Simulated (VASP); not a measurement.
# Cr2CoF4 (Fd-3m) in VASP: single point with LDA

Aim: the single point of Cr2CoF4 with LDA.

All numbers are computed with VASP 6.6.1; they aren't measurements. Logs are shortened: lines on timing, memory, paths and dates and some standing lists are left out, and cuts for length are marked.

### 1 The crystal as given

It takes space group Fd-3m (No. 227, cubic). The conventional cell has a = 8.695 Å, b = 8.695 Å, c = 8.695 Å, α = 90.00°, β = 90.00°, γ = 90.00°. Co (site symmetry -43m) has 4 F at 2.05 Å as nearest neighbours. Cr (site symmetry -3m) is surrounded by 6 F at 2.08 Å. Around F (site symmetry 3m) lie 1 Co at 2.05 Å and 3 Cr at 2.08 Å.

The cell was built by a generator and needn't be a form met in nature.

### 2 Single point, LDA

Input file INCAR:

```
SYSTEM = Cr2CoF4
PREC     = Accurate       ! precision mode
ENCUT    = 520            ! plane-wave cutoff, eV
EDIFF    = 1E-6           ! SCF threshold, eV
ISMEAR   = -1             ! smearing method
SIGMA    = 0.1            ! smearing width, eV
LREAL    = .FALSE.        ! projectors in reciprocal space
LASPH    = .TRUE.         ! aspherical terms in the spheres
NELM     = 100            ! most SCF steps
ALGO     = Fast           ! electronic algorithm
ISIF     = 2              ! what is computed and relaxed
LWAVE    = .FALSE.        ! write WAVECAR
LCHARG   = .TRUE.         ! write CHGCAR
LELF     = .TRUE.         ! ELF
LVHAR    = .TRUE.       
NBANDS   = 74             ! bands
```

Input file KPOINTS:

```
Automatic mesh
0
G
  7 7 7
  0 0 0
```

Input file POSCAR:

```
Cr2CoF4
1.0
    0.0000000000      4.3476012800      4.3476012800
    4.3476012800      0.0000000000      4.3476012800
    4.3476012800      4.3476012800      0.0000000000
Co Cr F
2 4 8
Direct
    0.1250000000      0.1250000000      0.1250000000
    0.8750000000      0.8750000000      0.8750000000
    0.5000000000      0.5000000000      0.5000000000
    0.0000000000      0.5000000000      0.5000000000
    0.5000000000      0.5000000000      0.0000000000
    0.5000000000      0.0000000000      0.5000000000
    0.2610000000      0.2610000000      0.2610000000
    0.2830000000      0.7390000000      0.7390000000
    0.2610000000      0.2610000000      0.7170000000
    0.7390000000      0.2830000000      0.7390000000
    0.7170000000      0.2610000000      0.2610000000
    0.7390000000      0.7390000000      0.7390000000
    0.2610000000      0.7170000000      0.2610000000
    0.7390000000      0.7390000000      0.2830000000
```

Potentials or basis: VASP PAW LDA potentials, release 64 (Co, Cr_pv, F).

Launch:

```
> cat potpaw_LDA.64/Co/POTCAR potpaw_LDA.64/Cr_pv/POTCAR potpaw_LDA.64/F/POTCAR > POTCAR
> mpirun -np 1 vasp_std > vasp.out
```

OUTCAR:

```text
SYSTEM = Cr2CoF4
   PREC = Accurate
   ENCUT = 520
   EDIFF = 1E-6
   ISMEAR = -1
   LREAL = .FALSE.
   LASPH = .TRUE.
   NELM = 100
   ISIF = 2

 ion  position               nearest neighbor table
   1  0.125  0.125  0.125-   9 2.05  11 2.05  13 2.05   7 2.05
   2  0.875  0.875  0.875-   8 2.05  10 2.05  14 2.05  12 2.05
   3  0.500  0.500  0.500-   8 2.08   9 2.08  10 2.08  11 2.08  13 2.08  14 2.08   4 3.07   5 3.07
                             6 3.07   5 3.07   6 3.07   4 3.07
   4  0.000  0.500  0.500-   7 2.08  12 2.08  10 2.08   9 2.08  13 2.08  14 2.08   3 3.07   5 3.07
                             6 3.07   3 3.07   5 3.07   6 3.07
   5  0.500  0.500  0.000-   7 2.08  12 2.08  10 2.08  11 2.08   8 2.08  13 2.08   3 3.07   3 3.07
                             4 3.07   6 3.07   6 3.07   4 3.07
   6  0.500  0.000  0.500-   7 2.08  12 2.08   9 2.08  11 2.08   8 2.08  14 2.08   3 3.07   5 3.07
                             3 3.07   4 3.07   5 3.07   4 3.07
   7  0.261  0.261  0.261-   1 2.05   5 2.08   4 2.08   6 2.08
   8  0.283  0.739  0.739-   2 2.05   3 2.08   5 2.08   6 2.08
   9  0.261  0.261  0.717-   1 2.05   3 2.08   4 2.08   6 2.08
  10  0.739  0.283  0.739-   2 2.05   3 2.08   4 2.08   5 2.08
  11  0.717  0.261  0.261-   1 2.05   3 2.08   5 2.08   6 2.08
  12  0.739  0.739  0.739-   2 2.05   5 2.08   4 2.08   6 2.08
  13  0.261  0.717  0.261-   1 2.05   3 2.08   4 2.08   5 2.08
  14  0.739  0.739  0.283-   2 2.05   3 2.08   4 2.08   6 2.08

  LATTYP: Found a face centered cubic cell.
 ALAT       =     8.6952025600

  Lattice vectors:

 A1 = (   0.0000000000,   4.3476012800,   4.3476012800)
 A2 = (   4.3476012800,   0.0000000000,   4.3476012800)
 A3 = (   4.3476012800,   4.3476012800,   0.0000000000)

Analysis of symmetry for initial positions (statically):
=====================================================================
 Subroutine PRICEL returns:
 Original cell was already a primitive cell.

 Routine SETGRP: Setting up the symmetry group for a
 face centered cubic supercell.

 Subroutine GETGRP returns: Found 48 space group operations
 (whereof 12 operations were pure point group operations)
 out of a pool of 48 trial point group operations.

The static configuration has the point symmetry D_3d.
 The point group associated with its full space group is O_h .

Analysis of symmetry for dynamics (positions and initial velocities):
=====================================================================
 Subroutine PRICEL returns:
 Original cell was already a primitive cell.

 Routine SETGRP: Setting up the symmetry group for a
 face centered cubic supercell.

 Subroutine GETGRP returns: Found 48 space group operations
 (whereof 12 operations were pure point group operations)
 out of a pool of 48 trial point group operations.
[... 143 lines left out ...]
  Fermi-wavevector in a.u.,A,eV,Ry     =   1.482296  2.801134 29.894758  2.197203
  Thomas-Fermi vector in A             =   2.596100
   LORBIT       =      0    0 simple, 1 ext, 2 COOP (PROOUT), +10 PAW based schemes
   GGA     = CA    functional components
   LHFCALC =     F    Hartree Fock is set to
   AEXX    =    0.0000 exact exchange contribution
   IVDW    =     0    specifies the selected vdW correction
   LEPSILON=     F    determine dielectric tensor
   LRPA    =     F    only Hartree local field effects (RPA)
 non-spin polarized calculation
 RMM-DIIS sequential band-by-band and
  energy-cutoff  :      520.00
  volume of cell :      164.35
 maximum number of plane-waves:      4477
 NGX is ok and might be reduce to    48
   NGX = 23   NGY = 23   NGZ = 23

 number of electron     121.9999984 magnetization

 Free energy of the ion-electron system (eV)
  ---------------------------------------------------
  ext. energy  EPLUGINS =         0.00000000
  ---------------------------------------------------
  free energy    TOTEN  =       -85.25944626 eV

  energy without entropy =      -84.14312981  energy(sigma->0) =      -84.70128803

 E-fermi :   6.1622     XC(G=0): -11.5397

 val. band max:        6.1552464327   @ k =  -0.4286   0.4286   0.1429
 cond. band min:       6.1633490568   @ k =  -0.4286   0.4286   0.0000
 fundamental gap:      0.0081026242
 Fermi energy:         6.1621756020

 k-point     1 :       0.0000    0.0000    0.0000
  band No.  band energies     occupation
      1     -37.0865      2.00000
      2     -36.9724      2.00000
      3     -36.9724      2.00000
      4     -36.9724      2.00000
      5     -36.9031      2.00000
      6     -36.9031      2.00000
[... 1509 lines left out ...]
     72       7.0942      0.00018
     73       7.1577      0.00009
 [bands above 73 left out]

------------------------ aborting loop because EDIFF is reached ----------------------------------------

  FORCE on cell =-STRESS in cart. coord.  units (eV):
  Direction    XX          YY          ZZ          XY          YZ          ZX
  --------------------------------------------------------------------------------------
  -------------------------------------------------------------------------------------
  Total      -10.5195794    -10.5195794    -10.5195794     -0.0000000      0.0000000     -0.0000000
  in kB     -102.5486240   -102.5486240   -102.5486240     -0.0000000      0.0000000     -0.0000000
  external PRESSURE =    -102.5486240 kB  Pullay stress =       0.0000000 kB

 VOLUME and BASIS-vectors are now :
 -----------------------------------------------------------------------------
  energy-cutoff  :      520.00
  volume of cell :      164.35
      direct lattice vectors                 reciprocal lattice vectors
     0.000000000  4.347601280  4.347601280    -0.115005946  0.115005946  0.115005946
     4.347601280  0.000000000  4.347601280     0.115005946 -0.115005946  0.115005946
     4.347601280  4.347601280  0.000000000     0.115005946  0.115005946 -0.115005946

 POSITION                                       TOTAL-FORCE (eV/Angst)
 -----------------------------------------------------------------------------------
      1.08690      1.08690      1.08690        -0.000000     -0.000000      0.000000
      7.60830      7.60830      7.60830        -0.000000     -0.000000      0.000000
      4.34760      4.34760      4.34760        -0.000000     -0.000000      0.000000
      4.34760      2.17380      2.17380        -0.000000     -0.000000      0.000000
      2.17380      2.17380      4.34760        -0.000000     -0.000000      0.000000
      2.17380      4.34760      2.17380        -0.000000     -0.000000      0.000000
      2.26945      2.26945      2.26945         0.076957      0.076957      0.076957
      6.42575      4.44325      4.44325        -0.076957      0.076957      0.076957
      4.25195      4.25195      2.26945        -0.076957     -0.076957      0.076957
      4.44325      6.42575      4.44325         0.076957     -0.076957      0.076957
      2.26945      4.25195      4.25195         0.076957     -0.076957     -0.076957
      6.42575      6.42575      6.42575        -0.076957     -0.076957     -0.076957
      4.25195      2.26945      4.25195        -0.076957      0.076957     -0.076957
      4.44325      4.44325      6.42575         0.076957      0.076957     -0.076957
 -----------------------------------------------------------------------------------
    total drift:                                0.000000      0.000000      0.000000

  FREE ENERGIE OF THE ION-ELECTRON SYSTEM (eV)
  ---------------------------------------------------
  free  energy   TOTEN  =       -85.2594462636 eV

  energy  without entropy=      -84.1431298060  energy(sigma->0) =      -84.70128803
```

OSZICAR:

```text
N       E                     dE             d eps       ncg     rms          rms(c)
DAV:   1     0.179272541952E+04    0.17927E+04   -0.64091E+04  2992   0.191E+03
DAV:   2     0.187873771001E+03   -0.16049E+04   -0.15200E+04  3050   0.565E+02
DAV:   3    -0.756837178589E+02   -0.26356E+03   -0.25037E+03  3222   0.234E+02
[... 46 lines left out ...]
RMM:  50    -0.852594412542E+02   -0.17812E-05   -0.18148E-05  1394   0.251E-03    0.716E-04
RMM:  51    -0.852594428429E+02   -0.15888E-05   -0.16180E-05  1445   0.236E-03    0.961E-04
RMM:  52    -0.852594441261E+02   -0.12832E-05   -0.13117E-05  1447   0.221E-03    0.682E-04
RMM:  53    -0.852594453152E+02   -0.11891E-05   -0.12106E-05  1301   0.204E-03    0.621E-04
RMM:  54    -0.852594462636E+02   -0.94844E-06   -0.96913E-06  1265   0.192E-03
   1 F= -.85259446E+02 E0= -.84701288E+02  d E =-.111632E+01
```

stdout:

```text
POSCAR found type information on POSCAR CoCrF
 POSCAR found :  3 types and      14 ions
 scaLAPACK will be used
 LDA part: xc-table for (Slater(with rela. corr.)+CA(PZ))
 , standard interpolation
 POSCAR, INCAR and KPOINTS ok, starting setup
 FFT: planning ... GRIDC
 FFT: planning ... GRID_SOFT
 FFT: planning ... GRID
 WAVECAR not read
 entering main loop
WARNING in EDDRMM: call to ZHEGV failed, returncode =   8  4     69
WARNING in EDDRMM: call to ZHEGV failed, returncode =   8  4     72
WARNING in EDDRMM: call to ZHEGV failed, returncode =   6  3     68
WARNING in EDDRMM: call to ZHEGV failed, returncode =   8  4     68
```

It took 15 min on 1 thread of AMD EPYC 9R45 (Zen 5), shared host; peak memory 0.34 GiB.

What came out:

- Free energy: -85.2594 eV
- Pressure: -10.3 GPa
- Largest force: 0.133 eV/Å
- Band gap on the k mesh: none (metal or under the smearing width)

Forces in eV/Å, atoms in the order of the input:
```
Co   0.000  0.000  0.000
Co   0.000  0.000  0.000
Cr   0.000  0.000  0.000
Cr   0.000  0.000  0.000
Cr   0.000  0.000  0.000
Cr   0.000  0.000  0.000
F    0.077  0.077  0.077
F   -0.077  0.077  0.077
F   -0.077 -0.077  0.077
F    0.077 -0.077  0.077
F    0.077 -0.077 -0.077
F   -0.077 -0.077 -0.077
F   -0.077  0.077 -0.077
F    0.077  0.077 -0.077
```

Caveat: the run has no spin polarisation; semilocal functionals often make such compounds metallic where correlation or magnetic order opens a gap, which also shifts bond lengths. With open d or f shells a metallic result of LDA can be an artefact of self-interaction; +U or a hybrid may open a gap.
